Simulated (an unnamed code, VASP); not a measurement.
# NiSeS (1T NiSSe monolayer) in two plane-wave programs, part 2 of 2

Aim: how closely do two programs agree when they are given the same cell, functional and k mesh? Of the first pair: The structure shown is the end of the unnamed-code relaxation below.

VASP 6.6.1 and the unnamed code.

So far. Step 4 (Side by side): The largest component of a force difference here is 24 meV/Å. A gap on the mesh is an upper bound, since the band edges may lie between its points. Where the cell holds vacuum, a pressure given here is an average over it and none of the material.

### Step 6. VASP: single point, PBE, start cell, pair 2

Level of this step: PBE, no spin polarisation; plane waves and PAW (Ni, S, Se) (VASP).

The same cell, functional, mesh and smearing now go to VASP, with its own data sets.

The input, INCAR:

```
SYSTEM = NiSeS
PREC = Accurate
ENCUT = 520
EDIFF = 1E-06
NELM = 120
ISMEAR = -1
SIGMA = 0.05
LREAL = .FALSE.
ALGO = Normal
GGA = PE
NBANDS = 17
LASPH = .TRUE.
LORBIT = 11
LWAVE = .FALSE.
LCHARG = .FALSE.
ISIF = 2
GGA_COMPAT = .FALSE.
EFERMI = MIDGAP
```

The input, POSCAR:

```
NiSeS
1.0
    3.2447800000      0.0000000000      0.0000000000
   -1.6223900000      2.8100620000      0.0000000000
    0.0000000000      0.0000000000     15.7200000000
Ni S Se
1 1 1
Direct
    0.0000000000      0.0000000000      0.5053087150
    0.3333333333      0.6666666667      0.5839141858
    0.6666666667      0.3333333333      0.4107770992
```

The input, KPOINTS:

```
Automatic mesh
0
Gamma
6 6 1
0 0 0
```

PAW data sets: Ni, S and Se (PBE family, release 64).

Started as:

```
mpirun -np 1 vasp_std
```

Numbers of over 12 decimals in the logs are rounded to 6 here.

What it wrote:

```text
[... set-up lines as in an earlier step ...]
 entering main loop
       N       E                     dE             d eps       ncg     rms          rms(c)
DAV:   1     0.148147900728E+03    0.14815E+03   -0.85380E+03   238   0.105E+03
DAV:   2     0.149512213319E+00   -0.14800E+03   -0.14226E+03   324   0.235E+02
DAV:   3    -0.156999002188E+02   -0.15849E+02   -0.15615E+02   280   0.806E+01
DAV:   4    -0.161197998581E+02   -0.41990E+00   -0.41937E+00   331   0.158E+01
[...]
DAV:  22    -0.135438669411E+02   -0.69092E-05   -0.39354E-07   217   0.856E-03    0.179E-03
DAV:  23    -0.135438713539E+02   -0.44128E-05   -0.17897E-07   212   0.279E-03    0.131E-03
DAV:  24    -0.135438721962E+02   -0.84232E-06   -0.51047E-08   208   0.409E-03
   1 F= -.13543872E+02 E0= -.13528747E+02  d E =-.302499E-01
```

Hardware: 1 MPI rank of Intel Xeon Platinum 8375C at 2.90GHz (Ice Lake), shared host.

From OUTCAR (step 6):

```text
  Total        1.8951243      1.8951244     -0.6029902      0.0000000     -0.0000000      0.0000000
  in kB       21.1833471     21.1833485     -6.7401123      0.0000000     -0.0000000      0.0000000
  external PRESSURE =      11.8755278 kB  Pullay stress =       0.0000000 kB

 POSITION                                       TOTAL-FORCE (eV/Angst)
 -----------------------------------------------------------------------------------
      0.00000      0.00000      7.94345         0.000000      0.000000     -0.085312
     -0.00000      1.87337      9.17913        -0.000000     -0.000000     -0.171467
      1.62239      0.93669      6.45742         0.000000      0.000000      0.256779
 -----------------------------------------------------------------------------------
    total drift:                               -0.000000      0.000000      0.000341

  FREE ENERGIE OF THE ION-ELECTRON SYSTEM (eV)
  ---------------------------------------------------
  free  energy   TOTEN  =       -13.5438721962 eV

  energy  without entropy=      -13.5136222609  energy(sigma->0) =      -13.52874723

[... 3 further parts left out ...]
[key lines of the parts left out:]
E-fermi :  -1.0195
```

### Step 7. Side by side

What differs besides the data sets and the points named for the pairs above, as far as they apply: the data sets hold 40 valence electrons in the unnamed code (on its default PAW (the set named soft_2) files) and 22 in VASP; the cutoff is 420 eV in the unnamed code and 520 eV in VASP. Total energies have different zeros and are not compared.

Forces (eV/Å; atoms numbered as in POSCAR):

```
atom       unnamed x, y, z          VASP x, y, z
 Ni1  0.000, 0.000, -0.129  0.000, 0.000, -0.085
  S2  0.000, 0.000, -0.185  0.000, 0.000, -0.171
 Se3   0.000, 0.000, 0.314   0.000, 0.000, 0.257
```

The forces differ by 24 meV/Å r.m.s., which is 22.8 % of the r.m.s. force of 0.107 eV/Å (both taken over all components). Where the cell holds vacuum, a pressure given here is an average over it and none of the material.

### Step 8. Further runs

Further runs change the set-up of one program: the unnamed code's method, potentials or start, or VASP's data sets, cutoff or form of LDA. The table gives that difference for each run.

```
                                                              run  r.m.s. force difference (meV/Å)
                                                         as above                               24
VASP with the data sets Ni, S and Se_sv_GW and a cutoff of 620 eV                               19
```

### Step 9. The unnamed code: relaxation, PBE

This run makes the geometry at which the two programs are then compared.

The structure compared here is the end of the unnamed-code relaxation.

This is the run of step 5 again, met here at its other cell.

### Step 10. VASP: single point, PBE, cell relaxed in part, pair 3

The same cell, functional, mesh and smearing now go to VASP, with its own data sets.

Edit INCAR of step 6 so:

```diff
@@ -2,3 +2,3 @@
 PREC = Accurate
-ENCUT = 520
+ENCUT = 600
 EDIFF = 1E-06
```

The input, POSCAR:

```
NiSeS
1.0
    3.4440239127      0.0000000000      0.0000000000
   -1.7220119564      2.9826121997      0.0000000000
    0.0000000000      0.0000000000     15.7200000000
Ni S Se
1 1 1
Direct
    0.0000000000      0.0000000000      0.5033277910
    0.3333333333      0.6666666667      0.5749616834
    0.6666666667      0.3333333333      0.4217105256
```

KPOINTS is that of step 6.

Started as:

```
mpirun -np 1 vasp_std
```

What it wrote:

```text
[... set-up lines as in an earlier step ...]
 entering main loop
       N       E                     dE             d eps       ncg     rms          rms(c)
DAV:   1     0.159239304248E+03    0.15924E+03   -0.90537E+03   238   0.115E+03
DAV:   2     0.181255600465E+01   -0.15743E+03   -0.15100E+03   325   0.236E+02
DAV:   3    -0.159275448293E+02   -0.17740E+02   -0.17543E+02   283   0.842E+01
DAV:   4    -0.163913726618E+02   -0.46383E+00   -0.46341E+00   323   0.165E+01
[...]
DAV:  23    -0.137365452799E+02   -0.19872E-05   -0.69211E-08   242   0.173E-03    0.126E-03
DAV:  24    -0.137365468708E+02   -0.15909E-05   -0.96703E-08   199   0.226E-03    0.447E-04
DAV:  25    -0.137365470635E+02   -0.19269E-06   -0.11063E-08   251   0.682E-04
   1 F= -.13736547E+02 E0= -.13736021E+02  d E =-.105257E-02
```

Parts of OUTCAR (step 10):

```text
  Total        0.0379234      0.0379234     -0.0262140     -0.0000000      0.0000000      0.0000000
  in kB        0.3762724      0.3762724     -0.2600928     -0.0000000      0.0000000      0.0000000
  external PRESSURE =       0.1641507 kB  Pullay stress =       0.0000000 kB

 POSITION                                       TOTAL-FORCE (eV/Angst)
 -----------------------------------------------------------------------------------
      0.00000      0.00000      7.91231        -0.000000      0.000000      0.023821
     -0.00000      1.98841      9.03840        -0.000000      0.000000     -0.018315
      1.72201      0.99420      6.62929         0.000000     -0.000000     -0.005505
 -----------------------------------------------------------------------------------
    total drift:                                0.000000      0.000000     -0.000042

  FREE ENERGIE OF THE ION-ELECTRON SYSTEM (eV)
  ---------------------------------------------------
  free  energy   TOTEN  =       -13.7365470635 eV

  energy  without entropy=      -13.7354944900  energy(sigma->0) =      -13.73602078

[... 1 part as in an earlier step ...]

[... 2 further parts left out ...]
[key lines of the parts left out:]
E-fermi :  -1.6027
```

### Step 11. Comparison

What differs besides the data sets and the points named for the pairs above, as far as they apply: the data sets hold 40 valence electrons in the unnamed code (on its default PAW (the set named soft_2) files) and 22 in VASP. Total energies have different zeros and are not compared.

Compared:

```
              quantity  unnamed  VASP  difference
        pressure (GPa)    0.02   0.02       +0.01
gap on the k mesh (eV)   0.460  0.429      +0.030
```

The largest component of a force difference here is 24 meV/Å. A gap on the mesh is an upper bound, since the band edges may lie between its points. Where the cell holds vacuum, a pressure given here is an average over it and none of the material.

### Step 12. What came out

- difference in gap on the k mesh (single point, PBE, cell relaxed in part, pair 1): 0.033 eV
- r.m.s. force difference (single point, PBE, cell relaxed in part, pair 1): 10 meV/Å
- r.m.s. force difference (single point, PBE, start cell, pair 2): 24 meV/Å
- difference in gap on the k mesh (single point, PBE, cell relaxed in part, pair 3): 0.030 eV
- r.m.s. force difference (single point, PBE, cell relaxed in part, pair 3): 10 meV/Å

The r.m.s. force difference is 24 meV/Å (single point, PBE, start cell, pair 2), beyond the 12 meV/Å picked in this series as the mark of a large difference. The data sets hold unlike numbers of valence electrons (40 in the unnamed code and 22 in VASP), so part of the differences may come from the potentials. For single point, PBE, start cell, pair 2, no further run moves any of the tabulated differences by more than a quarter of its size. How closely two codes agree says nothing of how well the functional describes the real material.

[Lines on the potential files, build, host, timing and source positions are cut from VASP's logs without a mark.]

[Logs are printed without paths, hosts, clocks, repeated set-up lines and the standing remarks that a program may print on its own settings, such as how far it seeks lower states.]

[Hosts, paths, dates, database ids (printed as entryN), source tags and the programs' standing remarks are cut or masked in the printed files.]

[VASP runs that did not converge can be left out without a line of their own.]
